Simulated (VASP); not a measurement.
# LiBeBO3 in VASP: a series of runs

One slab, LiBeBO3, is run at these levels: PBE; tasks: single point.

All numbers are computed with VASP 6.6.1; they aren't measurements. Logs are shortened: lines on timing, memory, paths and dates and some standing lists are left out, and cuts for length are marked.

## (1) Starting point

The cell holds a slab with vacuum, 12 atoms: a = 5.807 Å, b = 4.658 Å, c = 19.969 Å, α = 90.00°, β = 90.00°, γ = 66.97°.

The cell was built by a generator and needn't be a form met in nature.

## (2) Single point, PBE

Contents of INCAR:

```
SYSTEM = LiBeBO3
ALGO = Fast
EDIFF = 1E-6
ENCUT = 520
GGA = PE
ISIF = 2
ISMEAR = -1
LASPH = .TRUE.
LCHARG = .TRUE.
LELF = .TRUE.
LREAL = .FALSE.
LVHAR = .TRUE.
LWAVE = .FALSE.
NBANDS = 38
NELM = 100
PREC = Accurate
SIGMA = 0.05
```

Contents of KPOINTS:

```
k-points
0
G
  3 4 1
  0 0 0
```

Contents of POSCAR:

```
LiBeBO3
1.0
   -5.8072230000      0.0000000000      0.0000000000
   -1.8220290000      4.2868080000      0.0000000000
    0.0000000000      0.0000000000    -19.9694205700
Li Be B O
2 2 2 6
Direct
    0.8133974090      0.7531937516      0.5478182770
    0.0537478810      0.7927294621      0.4496188830
    0.5195368087      0.9205028543      0.4292073743
    0.3507400387      0.6755569645      0.5514483774
    0.6439052086      0.4069907026      0.4759006170
    0.2166875607      0.2169147767      0.5138030187
    0.7200137931      0.9844439032      0.4725198479
    0.1312939570      0.5384435225      0.5319178157
    0.6501187410      0.5578514363      0.4206817389
    0.2095592227      0.9932684179      0.5610187602
    0.2606504165      0.1348194274      0.4347137935
    0.6262829472      0.4783531243      0.5514451725
```

Potentials or basis: VASP PAW PBE potentials, release 64 (Li_sv, Be, B, O).

Command:

```
$ cat potpaw_PBE.64/Li_sv/POTCAR potpaw_PBE.64/Be/POTCAR potpaw_PBE.64/B/POTCAR potpaw_PBE.64/O/POTCAR > POTCAR
$ mpirun -np 1 vasp_std > vasp.out
```

OUTCAR:

```text
SYSTEM = LiBeBO3
   EDIFF = 1E-6
   ENCUT = 520
   GGA = PE
   ISIF = 2
   ISMEAR = -1
   LASPH = .TRUE.
   LREAL = .FALSE.
   NELM = 100
   PREC = Accurate

 ion  position               nearest neighbor table
   1  0.813  0.753  0.548-   8 1.75   7 1.81  12 1.98   2 2.46
   2  0.054  0.793  0.450-   7 1.85   8 1.97   1 2.46
   3  0.520  0.921  0.429-  11 1.45   9 1.57   7 1.57
   4  0.351  0.676  0.551-  10 1.40  12 1.50   8 1.68   5 2.25
   5  0.644  0.407  0.476-   9 1.32  12 1.54   7 1.84   4 2.25
   6  0.217  0.217  0.514-  10 1.42   8 1.43  11 1.62
   7  0.720  0.984  0.473-   3 1.57   1 1.81   5 1.84   2 1.85
   8  0.131  0.538  0.532-   6 1.43   4 1.68   1 1.75   2 1.97
   9  0.650  0.558  0.421-   5 1.32   3 1.57
  10  0.210  0.993  0.561-   4 1.40   6 1.42
  11  0.261  0.135  0.435-   3 1.45   6 1.62
  12  0.626  0.478  0.551-   4 1.50   5 1.54   1 1.98

  LATTYP: Found a simple monoclinic cell.
 ALAT       =     4.6579515354
 B/A-ratio  =     4.2871679575
 C/A-ratio  =     1.2467332380
 COS(beta)  =    -0.3911652979

  Lattice vectors:

 A1 = (  -1.8220290000,   4.2868080000,   0.0000000000)
 A2 = (   0.0000000000,   0.0000000000,  19.9694205700)
 A3 = (   5.8072230000,   0.0000000000,   0.0000000000)

Analysis of symmetry for initial positions (statically):
=====================================================================
 Subroutine PRICEL returns:
 Original cell was already a primitive cell.

 Routine SETGRP: Setting up the symmetry group for a
 simple monoclinic supercell.

 Subroutine GETGRP returns: Found  1 space group operations
 (whereof  1 operations were pure point group operations)
 out of a pool of  4 trial point group operations.

The static configuration has the point symmetry C_1 .

Analysis of symmetry for dynamics (positions and initial velocities):
=====================================================================
 Subroutine PRICEL returns:
 Original cell was already a primitive cell.

 Routine SETGRP: Setting up the symmetry group for a
 simple monoclinic supercell.

 Subroutine GETGRP returns: Found  1 space group operations
 (whereof  1 operations were pure point group operations)
 out of a pool of  4 trial point group operations.

The dynamic configuration has the point symmetry C_1 .

 Subroutine INISYM returns: Found  1 space group operations
 (whereof  1 operations are pure point group operations),
 and found     1 'primitive' translations

----------------------------------------------------------------------------------------

                                     Primitive cell

  volume of cell :     497.1277

  direct lattice vectors                    reciprocal lattice vectors
    -5.807223000  0.000000000  0.000000000    -0.172199346 -0.073190169  0.000000000
    -1.822029000  4.286808000  0.000000000     0.000000000  0.233273802  0.000000000
     0.000000000  0.000000000-19.969420570     0.000000000  0.000000000 -0.050076566

  length of vectors
     5.807223000  4.657951535 19.969420570     0.187108031  0.233273802  0.050076566

  position of ions in fractional coordinates (direct lattice)
     0.813397409  0.753193752  0.547818277
     0.053747881  0.792729462  0.449618883
     0.519536809  0.920502854  0.429207374
     0.350740039  0.675556964  0.551448377
     0.643905209  0.406990703  0.475900617
     0.216687561  0.216914777  0.513803019
     0.720013793  0.984443903  0.472519848
     0.131293957  0.538443523  0.531917816
     0.650118741  0.557851436  0.420681739
     0.209559223  0.993268418  0.561018760
     0.260650416  0.134819427  0.434713794
     0.626282947  0.478353124  0.551445173

  ion indices of the primitive-cell ions
   primitive index   ion index
                 1           1
                 2           2
                 3           3
                 4           4
                 5           5
                 6           6
                 7           7
                 8           8
                 9           9
                10          10
                11          11
                12          12

----------------------------------------------------------------------------------------

 KPOINTS: k-points

Automatic generation of k-mesh.
 Grid dimensions read from file:
 generate k-points for:    3    4    1

 Generating k-lattice:

  Cartesian coordinates                     Fractional coordinates (reciprocal lattice)
    -0.057399782 -0.024396723  0.000000000     0.333333333  0.000000000  0.000000000
     0.000000000  0.058318450  0.000000000     0.000000000  0.250000000  0.000000000
     0.000000000  0.000000000 -0.050076566     0.000000000  0.000000000  1.000000000

  Length of vectors
     0.062369344  0.058318450  0.050076566

  Shift w.r.t. Gamma in fractional coordinates (k-lattice)
     0.000000000  0.000000000  0.000000000

 Subroutine IBZKPT returns following result:
 ===========================================

 Found      7 irreducible k-points:

 Following reciprocal coordinates:
            Coordinates               Weight
  0.000000  0.000000  0.000000      1.000000
  0.333333  0.000000  0.000000      2.000000
  0.000000  0.250000  0.000000      2.000000
  0.333333  0.250000  0.000000      2.000000
 -0.333333  0.250000  0.000000      2.000000
  0.000000  0.500000  0.000000      1.000000
  0.333333  0.500000  0.000000      2.000000
   k-points           NKPTS =      7   k-points in BZ     NKDIM =      7   number of bands    NBANDS=     38
   number of dos      NEDOS =    301   number of ions     NIONS =     12
   total plane-waves  NPLWV = 259200
   dimension x,y,z NGX =    48 NGY =   36 NGZ =  150
   dimension x,y,z NGXF=    96 NGYF=   72 NGZF=  300
   ions per type =               2   2   2   6
   NGX,Y,Z   is equivalent  to a cutoff of  13.74, 12.85, 12.49 a.u.
   NGXF,Y,Z  is equivalent  to a cutoff of  27.48, 25.70, 24.98 a.u.
 SYSTEM =  LiBeBO3
   PREC   = accura    normal or accurate (medium, high low for compatibility)
   ISTART =      0    job   : 0-new  1-cont  2-samecut
   ICHARG =      2    charge: 1-file 2-atom 10-const
   ISPIN  =      1    spin polarized calculation?
   LNONCOLLINEAR =      F non collinear calculations
   LSORBIT =      F    spin-orbit coupling
   LASPH  =      T    aspherical Exc in radial PAW
[... 11 lines left out ...]
   TEBEG  =    0.0;   TEEND  =   0.0 temperature during run
   PSTRESS=    0.0 pullay stress
   NELECT =      52.0000    total number of electrons
   NUPDOWN=      -1.0000    fix difference up-down
   EMIN   =  10.00;   EMAX   =-10.00  energy-range for DOS
   EFERMI =   0.00;   METHOD = LEGACY
   ISMEAR =    -1;   SIGMA  =   0.05  broadening in eV -4-tet -1-fermi 0-gaus
   EFERMI_NEDOS =   21; number of points for ismear=-14 and -15
   IALGO  =     68    algorithm
   IMIX   =      4    mixing-type and parameters
     AMIX     =   0.40;   BMIX     =  1.00
     AMIX_MAG =   1.60;   BMIX_MAG =  1.00
  volume/ion in A,a.u.               =      41.43       279.57
  Fermi-wavevector in a.u.,A,eV,Ry     =   0.771353  1.457646  8.095272  0.594986
  Thomas-Fermi vector in A             =   1.872753
   LORBIT       =      0    0 simple, 1 ext, 2 COOP (PROOUT), +10 PAW based schemes
   GGA     = PE    functional components
   LHFCALC =     F    Hartree Fock is set to
   AEXX    =    0.0000 exact exchange contribution
   IVDW    =     0    specifies the selected vdW correction
   LEPSILON=     F    determine dielectric tensor
   LRPA    =     F    only Hartree local field effects (RPA)
 non-spin polarized calculation
 RMM-DIIS sequential band-by-band and
  energy-cutoff  :      520.00
  volume of cell :      497.13
 maximum number of plane-waves:     13403
 NGX is ok and might be reduce to    48
   NGX = 21   NGY = 17   NGZ = 75

 number of electron      52.0000003 magnetization

 Free energy of the ion-electron system (eV)
  ---------------------------------------------------
  ext. energy  EPLUGINS =         0.00000000
  ---------------------------------------------------
  free energy    TOTEN  =       -78.81090863 eV

  energy without entropy =      -78.81090863  energy(sigma->0) =      -78.81090863

 E-fermi :  -3.6070     XC(G=0):  -2.7017

 val. band max:       -4.8946929201   @ k =   0.3333   0.0000   0.0000
 cond. band min:      -0.3806823522   @ k =   0.0000   0.0000   0.0000
 fundamental gap:      4.5140105679
 Fermi energy:        -3.6069694136

 k-point     1 :       0.0000    0.0000    0.0000
  band No.  band energies     occupation
      1     -48.1690      2.00000
      2     -47.3096      2.00000
      3     -23.5133      2.00000
      4     -23.1539      2.00000
      5     -22.1798      2.00000
      6     -21.9194      2.00000
[... 30 lines left out ...]
     37       4.6630      0.00000
     38       5.0224      0.00000

 k-point     2 :       0.3333    0.0000    0.0000
  band No.  band energies     occupation
      1     -48.1690      2.00000
      2     -47.3096      2.00000
      3     -23.4829      2.00000
      4     -23.1724      2.00000
      5     -22.1967      2.00000
      6     -21.9203      2.00000
[... 30 lines left out ...]
     37       4.4969      0.00000
     38       5.4743      0.00000

 k-point     3 :       0.0000    0.2500    0.0000
  band No.  band energies     occupation
      1     -48.1690      2.00000
      2     -47.3095      2.00000
      3     -23.4518      2.00000
      4     -23.0414      2.00000
      5     -22.2211      2.00000
      6     -22.0923      2.00000
[... 30 lines left out ...]
     37       4.3777      0.00000
     38       5.2385      0.00000

 k-point     4 :       0.3333    0.2500    0.0000
  band No.  band energies     occupation
      1     -48.1690      2.00000
      2     -47.3096      2.00000
      3     -23.4454      2.00000
      4     -23.0425      2.00000
      5     -22.2279      2.00000
      6     -22.0955      2.00000
[... 30 lines left out ...]
     37       4.9014      0.00000
     38       5.4128      0.00000

 k-point     5 :      -0.3333    0.2500    0.0000
  band No.  band energies     occupation
      1     -48.1690      2.00000
      2     -47.3096      2.00000
      3     -23.4301      2.00000
      4     -23.0490      2.00000
      5     -22.2433      2.00000
      6     -22.0921      2.00000
[... 30 lines left out ...]
     37       4.5494      0.00000
     38       5.9969      0.00000

 k-point     6 :       0.0000    0.5000    0.0000
  band No.  band energies     occupation
      1     -48.1690      2.00000
      2     -47.3095      2.00000
      3     -23.3916      2.00000
      4     -22.8224      2.00000
      5     -22.4631      2.00000
      6     -22.1610      2.00000
[... 30 lines left out ...]
     37       4.6991      0.00000
     38       5.3808      0.00000

 k-point     7 :       0.3333    0.5000    0.0000
  band No.  band energies     occupation
      1     -48.1690      2.00000
      2     -47.3095      2.00000
      3     -23.3910      2.00000
      4     -22.8145      2.00000
      5     -22.4760      2.00000
      6     -22.1592      2.00000
[... 30 lines left out ...]
     37       5.0505      0.00000
     38       5.4472      0.00000

------------------------ aborting loop because EDIFF is reached ----------------------------------------

  FORCE on cell =-STRESS in cart. coord.  units (eV):
  Direction    XX          YY          ZZ          XY          YZ          ZX
  --------------------------------------------------------------------------------------
  -------------------------------------------------------------------------------------
  Total        4.2937707      0.0092136    -13.2285640      5.0230143     -1.2740426      1.7259581
  in kB       13.8382583      0.0296941    -42.6339221     16.1885143     -4.1060719      5.5625361
  external PRESSURE =      -9.5886566 kB  Pullay stress =       0.0000000 kB

 VOLUME and BASIS-vectors are now :
 -----------------------------------------------------------------------------
  energy-cutoff  :      520.00
  volume of cell :      497.13
      direct lattice vectors                 reciprocal lattice vectors
    -5.807223000  0.000000000  0.000000000    -0.172199346 -0.073190169  0.000000000
    -1.822029000  4.286808000  0.000000000     0.000000000  0.233273802  0.000000000
     0.000000000  0.000000000-19.969420570     0.000000000  0.000000000 -0.050076566

 POSITION                                       TOTAL-FORCE (eV/Angst)
 -----------------------------------------------------------------------------------
     -6.09592      3.22880    -10.93961         0.616800      0.366976     -0.757932
     -1.75650      3.39828     -8.97863        -0.121398      0.190572      0.289496
     -4.69425      3.94602     -8.57102        -2.247873     -0.549107     -0.772545
     -3.26771      2.89598    -11.01210         1.591562     -2.676936     -0.560337
     -4.48085      1.74469     -9.50346        -0.390437     -3.760172     -2.525401
     -1.65358      0.92987    -10.26035         1.180183     -0.117296      0.589128
     -5.97497      4.22012     -9.43595        -0.799165      4.513899      0.846014
     -1.74351      2.30820    -10.62209        -1.843544     -2.978128      1.102466
     -4.79181      2.39140     -8.40077         1.428067     -0.961172     -0.542100
     -3.02672      4.25795    -11.20322        -1.379560      5.099016      1.767126
     -1.75930      0.57794     -8.68098         2.188567      1.263464     -3.573155
     -4.50854      2.05061    -11.01204        -0.223203     -0.391116      4.137239
 -----------------------------------------------------------------------------------
    total drift:                               -0.000751      0.000527     -0.000813

  FREE ENERGIE OF THE ION-ELECTRON SYSTEM (eV)
  ---------------------------------------------------
  free  energy   TOTEN  =       -78.8109086327 eV

  energy  without entropy=      -78.8109086327  energy(sigma->0) =      -78.81090863
```

Run time: 4.4 min. Hardware: 1 thread of Intel Xeon Platinum 8488C (Sapphire Rapids), shared host; peak memory 0.64 GiB.

What came out:

```yaml
Free_energy: -78.8109 eV
Largest_force: 5.570 eV/Å
Band_gap_on_the_k_mesh: 4.51 eV, indirect (least direct gap 4.58 eV)
```

Forces on the atoms (eV/Å):
```
Li   0.617  0.367 -0.758
Li  -0.121  0.191  0.289
Be  -2.248 -0.549 -0.773
Be   1.592 -2.677 -0.560
B   -0.390 -3.760 -2.525
B    1.180 -0.117  0.589
O   -0.799  4.514  0.846
O   -1.844 -2.978  1.102
O    1.428 -0.961 -0.542
O   -1.380  5.099  1.767
O    2.189  1.263 -3.573
O   -0.223 -0.391  4.137
```

Caveat: the cutoff is under 1.25 times the usual one of these potentials, so pressure, stress and relaxed cells hold a basis-set (Pulay) error.

## (3) Single point, PBE

Contents of INCAR:

```
ALGO = Fast ; EDIFF = 1E-6
ENCUT = 520 ; GGA = PE
ISIF = 2 ; ISMEAR = -1
LASPH = T ; LCHARG = F
LREAL = F ; LWAVE = F
NBANDS = 38 ; NELM = 100
PREC = Accurate ; SIGMA = 0.05
```

Contents of KPOINTS:

```
k-points
0
Gamma
  3 4 1
```

Contents of POSCAR:

```
LiBeBO3
1.0
   -5.8072230000      0.0000000000      0.0000000000
   -1.8220290000      4.2868080000      0.0000000000
    0.0000000000      0.0000000000    -19.9694205700
Li Be B O
2 2 2 6
Direct
    0.7797064348      0.7723707243      0.5639664171
    0.0662685339      0.8156021917      0.4455264257
    0.5435055693      0.8912766795      0.4422634367
    0.3240314116      0.6606477360      0.5384494524
    0.6987642193      0.3208265917      0.4815623236
    0.1938355177      0.2372651166      0.5122131879
    0.7271062305      0.0440607557      0.4667527802
    0.1624974548      0.5102729117      0.5303523221
    0.6365699625      0.5401765136      0.4252443149
    0.2056363754      0.0212860011      0.5604661653
    0.2232841874      0.1348177945      0.4489317323
    0.6319256509      0.4876551504      0.5325369623
```

Potentials or basis: VASP PAW PBE potentials, release 64 (Li_sv, Be, B, O).

Command:

```
$ cat potpaw_PBE.64/Li_sv/POTCAR potpaw_PBE.64/Be/POTCAR potpaw_PBE.64/B/POTCAR potpaw_PBE.64/O/POTCAR > POTCAR
$ mpirun -np 1 vasp_std > vasp.out
```

Wall time 5.1 min (1 thread of Intel Xeon Platinum 8488C (Sapphire Rapids), shared host); peak memory 0.63 GiB.

It converged, with:

| Quantity | Value |
| --- | --- |
| Free energy | -79.1560 eV |
| Largest force | 9.447 eV/Å |
| Band gap on the k mesh | 3.68 eV, indirect (least direct gap 3.69 eV) |

Forces on the atoms (eV/Å):
```
Li  -0.212 -0.212  0.446
Li  -0.029  0.015  0.627
Be   0.809 -0.127  0.686
Be  -3.906  2.582 -1.941
B    0.053  4.243  7.458
B    1.510 -5.592 -0.467
O    1.262 -5.935 -0.095
O    1.524  4.626 -0.651
O   -0.454  0.431  0.730
O   -0.081 -1.625 -0.616
O   -1.403 -1.679  2.637
O    0.927  3.274 -8.813
```

Levels at points of the mesh, in eV from the valence-band top:
| k point | band 22 | band 23 | band 24 | band 25 | band 26 | band 27 | band 28 | band 29 | band 30 | band 31 |
| --- | --- | --- | --- | --- | --- | --- | --- | --- | --- | --- |
| (0.00, 0.00, 0.00) | -1.89 | -1.50 | -0.75 | -0.53 | -0.01 | 3.68 | 4.67 | 5.42 | 5.70 | 5.99 |
| (0.00, 0.50, 0.00) | -2.06 | -1.61 | -0.87 | -0.68 | -0.07 | 5.00 | 5.47 | 5.89 | 6.09 | 6.47 |

Caveat: the cutoff is under 1.25 times the usual one of these potentials, so pressure, stress and relaxed cells hold a basis-set (Pulay) error. Expect the measured gap to be larger: semilocal functionals such as PBE lack the derivative discontinuity.

## (4) Single point, PBE

Contents of INCAR:

```
ALGO = Fast ; EDIFF = 1E-7
ENCUT = 520 ; GGA = PE
ISIF = 2 ; ISMEAR = -1
LASPH = T ; LCHARG = T
LELF = T ; LREAL = F
LVHAR = T ; LWAVE = F
NBANDS = 38 ; NELM = 100
PREC = Accurate ; SIGMA = 0.05
```

KPOINTS is that of step 3.

Contents of POSCAR:

```
LiBeBO3
1.0
   -5.8072230000      0.0000000000      0.0000000000
   -1.8220290000      4.2868080000      0.0000000000
    0.0000000000      0.0000000000    -19.9694205700
Li Be B O
2 2 2 6
Direct
    0.7899564475      0.7708245856      0.5692663706
    0.0792125772      0.8172931934      0.4334601768
    0.5331084331      0.8954338519      0.4474333914
    0.3563301285      0.6667196198      0.5551402722
    0.6698583770      0.3335292833      0.4687850375
    0.1902233384      0.2098400488      0.5150807723
    0.7476182721      0.0199129515      0.4623236081
    0.1381271063      0.5425232481      0.5249346887
    0.6118844549      0.5674429552      0.4088581610
    0.2119378000      0.0240297676      0.5717121100
    0.2454313514      0.0681138507      0.4495807246
    0.6315940662      0.5203690018      0.5441915318
```

Command:

```
$ cat potpaw_PBE.64/Li_sv/POTCAR potpaw_PBE.64/Be/POTCAR potpaw_PBE.64/B/POTCAR potpaw_PBE.64/O/POTCAR > POTCAR
$ mpirun -np 1 vasp_std > vasp.out
```

Run time: 6.3 min. Hardware: 1 thread of Intel Xeon Platinum 8488C (Sapphire Rapids), shared host; peak memory 0.64 GiB.

The run converged. Its results:

```yaml
Free_energy: -80.0079 eV
Largest_force: 5.448 eV/Å
Band_gap_on_the_k_mesh: 4.23 eV, indirect (least direct gap 4.38 eV)
```

Forces on the atoms (eV/Å):
```
Li  -0.911 -0.141  0.533
Li   0.137 -0.741 -0.104
Be  -0.006 -1.414  1.663
Be   2.571  0.781  0.515
B   -0.710  4.268  1.755
B   -0.628  1.006 -1.144
O    1.064  1.365 -0.824
O   -0.635 -2.016  0.086
O    0.043 -2.704 -4.729
O   -0.589  0.312  1.040
O   -0.549  1.454 -1.898
O    0.213 -2.171  3.107
```

Levels at points of the mesh, in eV from the valence-band top:
| k point | band 23 | band 24 | band 25 | band 26 | band 27 | band 28 | band 29 | band 30 |
| --- | --- | --- | --- | --- | --- | --- | --- | --- |
| (0.00, 0.00, 0.00) | -0.83 | -0.54 | -0.32 | -0.15 | 4.23 | 5.39 | 5.47 | 6.21 |
| (0.00, 0.50, 0.00) | -0.84 | -0.61 | -0.46 | -0.02 | 5.46 | 5.81 | 6.09 | 6.47 |

Caveat: the cutoff is under 1.25 times the usual one of these potentials, so pressure, stress and relaxed cells hold a basis-set (Pulay) error.
